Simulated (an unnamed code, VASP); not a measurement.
# Cross-check of AlAs between VASP and the unnamed code

Aim: how closely do two programs agree when they are given the same cell, functional and k mesh? The cell is generated by rule, not measured, and may not be a known phase. The structure shown is the end of the unnamed-code relaxation below.

Calculated with the unnamed code; plane waves, with VASP 6.6.1 beside it; PBEsol.

## (1) Starting point

The structure is tetragonal, space group I-4m2 (No. 119). The conventional cell has a = 4.052 Å, b = 4.052 Å, c = 5.614 Å, α = 90.00°, β = 90.00°, γ = 90.00°. Al has 4 As at 2.46 Å nearest. Nearest to As lie 4 Al at 2.46 Å. Farther neighbours are not listed.

## (2) the unnamed code: relaxation, PBEsol

The unnamed code runs on its default PAW (the set named soft_2) files.

This run makes the geometry at which the two programs are then compared.

Input file input.yaml:

```yaml
crystal:
  lattice:
    - [4.052, 0.0, 0.0]
    - [0.0, 4.052, 0.0]
    - [0.0, 0.0, 5.7297246517]
  atoms:
    - { symbol: Al, position: [0.0, 0.0, 0.0] }
    - { symbol: As, position: [0.5, 0.0, 0.25] }
    - { symbol: Al, position: [0.5, 0.5, 0.5] }
    - { symbol: As, position: [0.0, 0.5, 0.75] }
kpoints:
  mp_grid: { grid: [6, 6, 4] }
scf:
  occupations: { method: fixed }
  max_iter: 120
hamiltonian:
  xc: pbesol
output: {}
relax:
  f_tol: 0.01
  max_steps: 40
  cell: { fix: [a, b, angles] }
```

Launch:

```bash
> dft run input.yaml --threads 4 --pin off --max-ram 16384MiB --backend cpu --events-out ev --progress --plain --runs-dir out
```

Numbers of over 12 decimals in the logs are rounded to 6 here.

The log of the run:

```text
Engine: dft, aarch64-unknown-linux-gnu
Pseudopotentials: kind: paw
Pseudopotential: Al, paw, valence charge 3, recommended cutoff 420 eV (normal), Al.paw
Pseudopotential: As, paw, valence charge 15, recommended cutoff 420 eV (normal), As.paw
Functional definition: PBEsol
  exchange = pbesol_x
  correlation = pbesol_c
Crystal: 4 atoms, lattice volume = 94.075 Å³
Basis set: ecut = 420 eV, 1875 PW (Γ), exchange–correlation on 60×60×80 points (8 copies of the dense FFT grid, shifted against one another)
Bands: 22, of which v1, the nominal top of the filled ones, is band 18 counted from 1 (17 counted from 0)
Symmetry: 16 space group operations
Space group: I-4m2 (ITA 119), of the structure as read, at distance tolerance 4.5e-5 Å
k-points: 30 of 144 (time reversal used)
Non-local potential: Al, projectors of the file, l = 0: 2, l = 1: 2, l = 2: 1
Non-local potential: As, projectors of the file, l = 0: 2, l = 1: 2, l = 2: 3, l = 3: 1
PAW form: soft (Blöchl's): semilocal exchange-correlation on the pseudo side does not see the compensation charge
PAW frozen core: Al, regenerated for the run's functional, and the local potential with it (the file was generated under x = pbe(κ = 0.804, μ = 0.219515), c = pbe(β = 0.066725))
PAW frozen core: As, regenerated for the run's functional, and the local potential with it (the file was generated under x = pbe(κ = 0.804, μ = 0.219515), c = pbe(β = 0.066725))
PAW one-centre angular grid: Al, 110 points (default); XC on 64 Gauss nodes
PAW one-centre angular grid: As, 590 points (default); XC on 64 Gauss nodes
Initial density: superposition of atomic densities (neutral atoms: chi_scale 0, normalization atom), corrected by the library's trained network
Initial wavefunctions: pseudopotential atomic-orbital guess
Functional: x = pbesol(κ = 0.804, μ = 0.123457), c = pbesol(β = 0.046)
SCF iter   1: F=—  HF=-10676.865572 eV  |F-HF|=—  |Δ(HF+E_count)|=         —  Δρ=2.76e-3  dr2=1.31e-2  ethr=1.77e-3  ⟨swp⟩=4.9  Hψ=2682  notcnv=0  defer=54
preconditioner: auto → Resta (q_TF=auto, 2.325 Å⁻¹)  ε∞=4.5  [insulator: Δε(μ)=1.349 eV  Ē_g=8.198 eV  n_scr=20 (ndim 8)  ℏωp=15.3 eV  f_vac=0.009  ε∞_Penn≈4.5]
SCF iter   2: F=—  HF=-10676.862153 eV  |F-HF|=—  |Δ(HF+E_count)|=   3.42e-3  Δρ=1.61e-3  dr2=4.28e-3  ethr=3.64e-5  ⟨swp⟩=2.5  Hψ=1093  notcnv=0  defer=59
SCF iter   3: F=—  HF=-10676.861575 eV  |F-HF|=—  |Δ(HF+E_count)|=   5.78e-4  Δρ=4.40e-4  dr2=3.70e-4  ethr=1.19e-5  ⟨swp⟩=2.9  Hψ=952  notcnv=0  defer=60
SCF iter   4: F=—  HF=-10676.861579 eV  |F-HF|=—  |Δ(HF+E_count)|=   4.66e-6  Δρ=1.50e-4  dr2=2.69e-5  ethr=1.03e-6  ⟨swp⟩=2.0  Hψ=1257  notcnv=0  defer=58
SCF iter   5: F=—  HF=-10676.861642 eV  |F-HF|=—  |Δ(HF+E_count)|=   6.27e-5  Δρ=3.28e-5  dr2=9.39e-7  ethr=7.47e-8  ⟨swp⟩=2.0  Hψ=1200  notcnv=0
SCF iter   6: F=-10676.861642 eV  HF=-10676.861642 eV  |F-HF|=5.82e-8  |Δ(HF+E_count)|=   1.40e-7  Δρ=6.67e-6  dr2=3.04e-8  ethr=2.78e-10  ⟨swp⟩=4.7  Hψ=2442  notcnv=0
SCF 1 converged in 6 iterations: F = -10676.861642 eV  dr2 = 3.04e-8
  greatest PAW one-centre occupation: 0.999 electrons in one spin orbital (limit 2), on the As atom at site 3 (counted from 0), in its partial waves of l = 2
relax step   1: F+E_penalty+E_count = -10676.86164217 eV  Δ(F+E_penalty+E_count) = +0.000e0 eV  max|allowed force component| = 7.373e-17 eV/Å  Δτ_max = 0.0000 Å  P = -1.981 GPa  Ω = 94.075 Å³  fix = [a, b, alpha, beta, gamma]  reactions: a -1.942, b -1.942 GPa  (6 SCF iters, dr2 threshold 1.00e-7 eV, accepted)
[...]
relax step   2: F+E_penalty+E_count = -10676.87418592 eV  Δ(F+E_penalty+E_count) = -1.254e-2 eV  max|allowed force component| = 4.445e-17 eV/Å  Δτ_max = 0.0000 Å  P = -0.691 GPa  Ω = 92.258 Å³  energy of the carried Pulay correction = +2.960e-4 eV  fix = [a, b, alpha, beta, gamma]  reactions: a -0.990, b -0.990 GPa  (5 SCF iters, dr2 threshold 4.00e-7 eV, accepted)
[...]
relax step   3: F+E_penalty+E_count = -10676.87422510 eV  Δ(F+E_penalty+E_count) = -3.918e-5 eV  max|allowed force component| = 7.177e-17 eV/Å  Δτ_max = 0.0000 Å  P = -0.627 GPa  Ω = 92.171 Å³  energy of the carried Pulay correction = +3.102e-4 eV  fix = [a, b, alpha, beta, gamma]  reactions: a -0.942, b -0.942 GPa  (4 SCF iters, dr2 threshold 2.18e-8 eV, accepted)
[...]
relax step   4: F+E_penalty+E_count = -10676.87397543 eV  Δ(F+E_penalty+E_count) = +2.497e-4 eV  max|allowed force component| = 5.811e-17 eV/Å  Δτ_max = 0.0000 Å  P = -0.632 GPa  Ω = 92.171 Å³  fix = [a, b, alpha, beta, gamma]  reactions: a -0.944, b -0.944 GPa  stress off target by 7.12e-3 GPa on what of the cell is left free  SCF on the basis re-selected at this cell (its energy is not comparable with the rows above)  (5 SCF iters)
basis re-selected at this cell: Δ(F+E_penalty+E_count) = +2.497e-4 eV, ΔP = -0.004 GPa vs the last step (what re-selecting the basis moved, of the pressure what is left beyond the Pulay correction that the steps carried, after the strain that the cell walked since its last selection, with what the two solves' SCF thresholds leave and, on support functions, any second-order correction that the steps lacked; it is no m [...]
SCF converged after 5 iterations
Free energy (F): -10676.873975 eV
Harris-Foulkes:  -10676.873975 eV  (|F-HF|=0.00e0)
Internal energy: -10676.873975 eV  (E = F + TS)
E sigma→0 (E₀):  -10676.873975 eV
Fermi energy:    6.163654 eV
--- Per-component energies (eV) ---
  E_band       = -542.624469
  E_kinetic    = 252.560317
  E_local      = -4256.766485  (includes V_loc(G=0)·N_el)
  E_nonlocal   = -1315.366312
  E_hartree    = 2269.972899
  E_xc         = -235.611041
  E_vxc        = -216.218994  (∫ρ·V_xc dr)
  E_paw        = -4496.483771  (= ΣΔE_a)
  E_vpaw       = 453.221237  (= ΣTr[D̂ρ^β])
  E_aug_tail   = 0.000012  (compensation charges beyond the density's cutoff)
  E_ewald      = -2897.150731
  E_core_change = 1.971135  (= ΣΔE_core)
  E_smearing   = -0.000000  (= −TS)
  E_closure    = 0.000000  (closes the sum)
  Σ components = -10676.873975   (vs F -10676.873975, Δ=0.00e0)
--- Forces (eV/Å), atoms counted from 1 ---
  atom   1  Al    -0.00000000    -0.00000000    -0.00000000
  atom   2  As     0.00000000     0.00000000     0.00000000
  atom   3  Al    -0.00000000    -0.00000000    -0.00000000
  atom   4  As     0.00000000     0.00000000     0.00000000
  max |Σ_I F_I| component: 2.06e-16 eV/Å
--- Stress (GPa, compression-positive) ---
       -0.943823       0.000000       0.000000
        0.000000      -0.943823       0.000000
        0.000000       0.000000      -0.007118
  P = ⅓ Tr σ = -0.6316 GPa (-6.316 kbar)
--- Relaxed structure (3 steps of the walk, 3 accepted, 1 SCFs on fresh bases) ---
  F+E_penalty+E_count = -10676.87397543 eV   max|allowed force component| = 5.811e-17 eV/Å   (the final SCF, on the basis selected at the relaxed cell)
  cell:  # Å, volume = 92.1714 Å³
    - [4.052, 0, 0]
    - [0, 4.052, 0]
    - [0, 0, 5.613806]
  atoms:
    - { symbol: Al, position: [0, 0, 0] }
    - { symbol: As, position: [0.500000, 0, 0.250000] }
    - { symbol: Al, position: [0.500000, 0.500000, 0.500000] }
    - { symbol: As, position: [0, 0.500000, 0.75] }
```

Elapsed: 5 s, on 4 threads of Arm Neoverse V1, shared host; peak memory 0.37 GiB.

## (3) VASP: single point, PBEsol

The same cell, functional and mesh now go to VASP, with its own data sets.

Lines of VASP's logs that name or quote its potential files are left out.

Input file INCAR:

```
SYSTEM = AlAs
PREC = Accurate
ENCUT = 500
EDIFF = 1E-06
NELM = 120
ISMEAR = 0
SIGMA = 0.01
LREAL = .FALSE.
ALGO = Normal
GGA = PS
NBANDS = 14
LORBIT = 11
LWAVE = .FALSE.
LCHARG = .FALSE.
ISIF = 2
LASPH = .TRUE.
GGA_COMPAT = .FALSE.
EFERMI = MIDGAP
```

Input file POSCAR:

```
AlAs
1.0
    4.0520000000      0.0000000000      0.0000000000
    0.0000000000      4.0520000000      0.0000000000
    0.0000000000      0.0000000000      5.6138062678
Al As
2 2
Direct
    0.0000000000      0.0000000000      0.0000000000
    0.5000000000      0.5000000000      0.5000000000
    0.5000000000      0.0000000000      0.2500000000
    0.0000000000      0.5000000000      0.7500000000
```

Input file KPOINTS:

```
Automatic mesh
0
Gamma
6 6 4
0 0 0
```

PAW data sets: Al and As (PBE family, release 64).

Launch:

```bash
> mpirun -np 1 vasp_std
```

The log of the run:

```text
[banner, memory and clock lines left out]
running    1 mpi-ranks, on    1 nodes
 distrk:  each k-point on    1 cores,    1 groups
 distr:  one band on    1 cores,    1 groups

 POSCAR found type information on POSCAR AlAs
 POSCAR found :  2 types and       4 ions
|                                                                             |
|               ----> ADVICE to this user running VASP <----                  |
|                                                                             |
|     You enforced a specific xc type in the INCAR file but a different       |
|     [... a line on the potential file left out ...]
|     I HOPE YOU KNOW WHAT YOU ARE DOING!                                     |
|                                                                             |

 LDA part: xc-table for (Slater+PW92), standard interpolation
 POSCAR, INCAR and KPOINTS ok, starting setup
 FFT: planning ... GRIDC
 FFT: planning ... GRID_SOFT
 FFT: planning ... GRID
 WAVECAR not read
 entering main loop
       N       E                     dE             d eps       ncg     rms          rms(c)
DAV:   1     0.395526898837E+02    0.39553E+02   -0.55009E+03   840   0.856E+02
DAV:   2    -0.172251726496E+02   -0.56778E+02   -0.52150E+02  1138   0.134E+02
DAV:   3    -0.206067186382E+02   -0.33815E+01   -0.33553E+01  1098   0.332E+01
DAV:   4    -0.206489981183E+02   -0.42279E-01   -0.42271E-01   972   0.448E+00
DAV:   5    -0.206498397496E+02   -0.84163E-03   -0.84160E-03  1210   0.649E-01    0.456E+00
DAV:   6    -0.202155318551E+02    0.43431E+00   -0.52080E-01   942   0.332E+00    0.258E+00
DAV:   7    -0.201238875941E+02    0.91644E-01   -0.26935E-01  1008   0.240E+00    0.858E-01
DAV:   8    -0.201203130543E+02    0.35745E-02   -0.14514E-02   918   0.688E-01    0.136E-01
DAV:   9    -0.201204412752E+02   -0.12822E-03   -0.58244E-04  1002   0.159E-01    0.616E-02
DAV:  10    -0.201205193301E+02   -0.78055E-04   -0.10536E-04   966   0.642E-02    0.989E-03
DAV:  11    -0.201205187978E+02    0.53231E-06   -0.11450E-05   960   0.181E-02    0.813E-03
DAV:  12    -0.201205181323E+02    0.66550E-06   -0.21760E-06   758   0.803E-03
   1 F= -.20120518E+02 E0= -.20120518E+02  d E =0.000000E+00
```

Hardware: 1 MPI rank of Intel Xeon Platinum 8375C at 2.90GHz (Ice Lake), shared host.

Parts of OUTCAR (step 3):

```text
ion  position               nearest neighbor table
   1  0.000  0.000  0.000-   3 2.46   4 2.46   4 2.46   3 2.46
   2  0.500  0.500  0.500-   3 2.46   4 2.46   3 2.46   4 2.46
   3  0.500  0.000  0.250-   1 2.46   2 2.46   2 2.46   1 2.46
   4  0.000  0.500  0.750-   1 2.46   2 2.46   1 2.46   2 2.46

  LATTYP: Found a simple tetragonal cell.
 ALAT       =     4.0520000000
 C/A-ratio  =     1.3854408361

 Subroutine GETGRP returns: Found  8 space group operations
 (whereof  8 operations were pure point group operations)

The static configuration has the point symmetry D_2d.

 Found     30 irreducible k-points:

   k-points           NKPTS =     30   k-points in BZ     NKDIM =     30   number of bands    NBANDS=     14

   dimension x,y,z NGX =    30 NGY =   30 NGZ =   42
   dimension x,y,z NGXF=    60 NGYF=   60 NGZF=   84

   ENCUT  =  500.0 eV  36.75 Ry    6.06 a.u.   7.39  7.39 10.24*2*pi/ulx,y,z

   NELECT =      16.0000    total number of electrons

 k-points in reciprocal lattice and weights: Automatic mesh
   0.00000000  0.00000000  0.00000000       0.007
   0.16666667  0.00000000  0.00000000       0.028
   0.33333333  0.00000000  0.00000000       0.028
   0.50000000  0.00000000  0.00000000       0.014
   0.16666667  0.16666667  0.00000000       0.028
   0.33333333  0.16666667  0.00000000       0.056
   0.50000000  0.16666667  0.00000000       0.028
   0.33333333  0.33333333  0.00000000       0.028
   0.50000000  0.33333333  0.00000000       0.028
[...]
0.50000000  0.33333333  0.50000000       0.028
   0.50000000  0.50000000  0.50000000       0.007

 average (electrostatic) potential at core
       1 -76.1044       2 -76.1044       3 -49.5554       4 -49.5554

 E-fermi :   4.3412

 k-point     1 :       0.0000    0.0000    0.0000
  band No.  band energies     occupation
    ...
      4       1.4269      2.00000
      5       1.4269      2.00000
      6       3.6361      2.00000
      7       3.6361      2.00000
      8       3.7319      2.00000
      9       4.9504      0.00000
     10       5.5190      0.00000
     11       5.7573      0.00000
     12       7.8831      0.00000
     13       7.9154      0.00000
    ...

 k-point     2 :       0.1667    0.0000    0.0000
  band No.  band energies     occupation
    ...
      4       0.6604      2.00000
      5       1.5932      2.00000
      6       2.1573      2.00000
      7       3.2201      2.00000
      8       3.5644      2.00000
      9       5.4287      0.00000
     10       6.5596      0.00000
     11       7.0251      0.00000
     12       7.9370      0.00000
     13       8.0849      0.00000
    ...

 k-point     3 :       0.3333    0.0000    0.0000
  band No.  band energies     occupation
    ...
      4       0.2093      2.00000
      5       0.3772      2.00000
      6       2.0566      2.00000
      7       2.0580      2.00000
      8       3.2635      2.00000
      9       6.0714      0.00000
     10       7.1717      0.00000
     11       8.3881      0.00000
     12       8.5896      0.00000
     13       9.4644      0.00000
    ...

  Total       -0.3899653     -0.3899653      0.1448925      0.0000000      0.0000000     -0.0000000
  in kB       -6.7786031     -6.7786031      2.5186053      0.0000000      0.0000000     -0.0000000
  external PRESSURE =      -3.6795336 kB  Pullay stress =       0.0000000 kB

  energy-cutoff  :      500.00
  volume of cell :       92.17
      direct lattice vectors                 reciprocal lattice vectors
     4.052000000  0.000000000  0.000000000     0.246791708  0.000000000  0.000000000
     0.000000000  4.052000000  0.000000000     0.000000000  0.246791708  0.000000000
     0.000000000  0.000000000  5.613806268     0.000000000  0.000000000  0.178132260

 POSITION                                       TOTAL-FORCE (eV/Angst)
 -----------------------------------------------------------------------------------
      0.00000      0.00000      0.00000         0.000000     -0.000000      0.000000
      2.02600      2.02600      2.80690         0.000000     -0.000000      0.000000
      2.02600      0.00000      1.40345        -0.000000      0.000000      0.000000
      0.00000      2.02600      4.21035        -0.000000      0.000000     -0.000000
 -----------------------------------------------------------------------------------
    total drift:                                0.000000     -0.000000     -0.000000

  FREE ENERGIE OF THE ION-ELECTRON SYSTEM (eV)
  ---------------------------------------------------
  free  energy   TOTEN  =       -20.1205181323 eV

  energy  without entropy=      -20.1205181323  energy(sigma->0) =      -20.12051813

 total charge
# of ion       s       p       d       tot
------------------------------------------
    1        0.402   0.362   0.000   0.764
    2        0.402   0.362   0.000   0.764
    3        1.197   1.670   0.024   2.891
    4        1.197   1.670   0.024   2.891
--------------------------------------------------
tot          3.199   4.064   0.047   7.310

[... 3 further parts left out ...]
```

The run ends at a pressure of -0.37 GPa.

## (4) Differences

Known differences besides the potentials themselves: fixed occupations in the unnamed code, narrow Gaussian smearing in VASP; the data sets hold 36 valence electrons in the unnamed code (on its default PAW (the set named soft_2) files) and 16 in VASP; the cutoff is 420 eV in the unnamed code and 500 eV in VASP; the unnamed code makes its cores anew for this functional, VASP keeps those of its PBE data sets; the unnamed code's pressure holds a Pulay correction, VASP's none. Total energies have different zeros and are not compared.

The two programs side by side:

| quantity | unnamed code | VASP | difference |
| --- | --- | --- | --- |
| pressure (GPa) | -0.63 | -0.37 | -0.26 |
| gap on the k mesh (eV) | 1.230 | 1.218 | +0.012 |

A gap on the mesh is an upper bound, since the band edges may lie between its points.

## (5) What came out

| Quantity | Value |
| --- | --- |
| difference in gap on the k mesh (single point, PBEsol) | 0.012 eV |

What this shows: The difference in gap on the k mesh is 0.012 eV (single point, PBEsol), within the 0.08 eV picked in this series as the mark of a large difference. The data sets hold unlike numbers of valence electrons (36 in the unnamed code and 16 in VASP), so part of the differences may come from the potentials. Such differences can come from data sets, numerical settings and the points named under the comparisons, not from the functional's error against experiment.

[Lines on the potential files, build, host, timing and source positions are cut from VASP's logs without a mark.]

[Logs are printed without paths, hosts, clocks, repeated set-up lines and the standing remarks that a program may print on its own settings, such as how far it seeks lower states.]

[Hosts, paths, dates, database ids (printed as entryN), source tags and the programs' standing remarks are cut or masked in the printed files.]

[VASP runs that did not converge can be left out without a line of their own.]
